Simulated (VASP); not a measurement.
## From VASP inputs to the unnamed code: BaBr2 (strained 3R (MoS2) bulk)

INCAR

```
LELF = .TRUE.
LASPH = .TRUE.
IBRION = -1
SIGMA = 0.02
ISMEAR = -1
NELM = 120
LREAL = .FALSE.
NBANDS = 19
GGA = PE
NSW = 0
ISIF = 2
PREC = Accurate
LCHARG = .TRUE.
LWAVE = .FALSE.
ENCUT = 520
EDIFF = 1E-7
```

KPOINTS

```
KPOINTS created by Atomic Simulation Environment
0
Gamma
6 6 6
0 0 0
```

KPOINTS_OPT

```
special points
8
Reciprocal
0.0000000000 0.0000000000 0.0000000000 1
-0.5000000000 -0.5000000000 -0.5000000000 1
-0.5000000000 -0.1947685735 -0.8052314265 1
-0.1947685735 0.1947685735 -0.5000000000 1
0.0000000000 0.0000000000 -0.5000000000 1
0.0000000000 0.3473842868 -0.3473842868 1
-0.3473842868 0.0000000000 -0.6526157132 1
-0.5000000000 0.0000000000 -0.5000000000 1
```

POSCAR

```
Ba Br
 1.0000000000000000
     2.3368638466051839    1.3491889708174432    6.4408168103833336
    -2.3368638466051839    1.3491889708174432    6.4408168103833336
     0.0000000000000000   -2.6983779418735780    6.4408168103333336
 Ba  Br
   1   2
Cartesian
 -0.0000000000000000 -0.0000000000001203  0.0097401786341342
 -0.0000000000000000 -0.0000000001018534  8.2451697506125541
  0.0000000000000000 -0.0000000000571543  4.6267236921307280
```

VASP ran with the recommended PBE PAW datasets (24 valence electrons in the cell).

Problem. Write an unnamed-code input for this cell and level of theory.

Solution. 

```yaml
crystal:
  lattice:
    - [2.3368638466, 1.3491889708, 6.4408168104]
    - [-2.3368638466, 1.3491889708, 6.4408168104]
    - [0.0, -2.6983779419, 6.4408168103]
  atoms:
    - { symbol: Ba, position: [0.0005040861, 0.0005040861, 0.0005040861] }
    - { symbol: Br, position: [0.4267144988, 0.4267144988, 0.4267144988] }
    - { symbol: Br, position: [0.2394480818, 0.2394480818, 0.2394480818] }
kpoints:
  mp_grid: { grid: [6, 6, 6] }
  band_path:
    path:
      - [0.0, 0.0, 0.0]
      - [-0.5, -0.5, -0.5]
      - [-0.5, -0.1947685735, -0.8052314265]
      - [-0.1947685735, 0.1947685735, -0.5]
      - [0.0, 0.0, -0.5]
      - [0.0, 0.3473842868, -0.3473842868]
      - [-0.3473842868, 0.0, -0.6526157132]
      - [-0.5, 0.0, -0.5]
    npoints: 1
hamiltonian:
  xc: pbe
scf:
  occupations: { method: fermi_dirac, width: 0.02 }
  n_extra_bands: 4
output:
  forces: true
  stress: true
  eigenvalues: true
  write_density: true
  write_potential: true
  elf: true
  volumetric_format: npy
```

Other inputs would serve too.

|  | VASP | unnamed code |
| --- | --- | --- |
| gap between bands v and c | 3.56 eV | 3.55 eV |
| least direct gap | 3.56 eV | 3.55 eV |
| pressure | 1.0 GPa | 0.7 GPa |
| largest force | 0.03 eV/Å | 0.04 eV/Å |

Each program uses its own PAW datasets. VASP's cell holds 24 valence electrons and the unnamed code's 24. The unnamed code's stress includes a Pulay correction; VASP's doesn't.

Cost: the PBE single point behind this (3 atoms in its input) took 96 s (wall time) on one MPI rank of Intel Xeon 6975P-C. The command was `mpirun -np 1 vasp_std`. The host was shared with other jobs.
